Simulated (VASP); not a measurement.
VASP runs on SrCl2 (fluorite) share one base input (PBE GGA, plane waves, VASP's PBE PAW potentials (set 64)) and change the settings named in each case.

**INCAR**
```
# general
SYSTEM  = SrCl2
PREC    = Accurate
ENCUT   = 400
LREAL   = .FALSE.   # projection in real space or not
LASPH   = .TRUE.   # aspherical one-centre terms

# electronic loop
EDIFF   = 1E-6
NELM    = 100
ALGO    = Normal   # blocked Davidson
LMAXMIX = 4   # l cut-off of mixed one-centre charges

# smearing
ISMEAR  = 0
SIGMA   = 0.05   # width (eV)

# functional
GGA     = PE   # PBE

# ions
ISIF    = 2   # forces and stress, cell fixed

# output
LWAVE   = .FALSE.
LCHARG  = .FALSE.
```

POSCAR:
```
SrCl2
1.0
  0.0000000000   3.5598000000   3.5598000000
  3.5598000000   0.0000000000   3.5598000000
  3.5598000000   3.5598000000   0.0000000000
Sr Cl
1 2
Cart
  0.0000000000   0.0000000000   0.0000000000
  1.7799000000   1.7799000000   1.7799000000
  5.3397000000   5.3397000000   5.3397000000
```

File KPOINTS:
```
Automatic mesh
0
Gamma
5 5 5
0 0 0
```

POTCAR, in this order: Sr_sv Cl (PBE.64 set). Program: vasp_std.

```csv
change,pressure (GPa),electronic steps
base run,-1.00,14
EDIFF = 1E-2,-0.31,8
EDIFF = 1E-3,-0.93,11
EDIFF = 1E-4,-0.93,11
EDIFF = 1E-5,-1.01,13
EDIFF = 1E-8,-1.00,17
```

At EDIFF = 1E-2 the electronic loop stops before the stress has settled, so its pressure of -0.31 GPa is an artefact of the loose threshold. From 1E-5 on, the pressure holds to about 0.01 GPa.

 

Left out are runs that ran out of time, are held back, or changed the cell or the kind of run, fixed moments of cells without a moment, rows past the twelfth, gaps on odd meshes, pressures of charged cells and columns that move by less than the noise.

The compound is SrCl2 in the fluorite structure. The cell was not relaxed at this level.
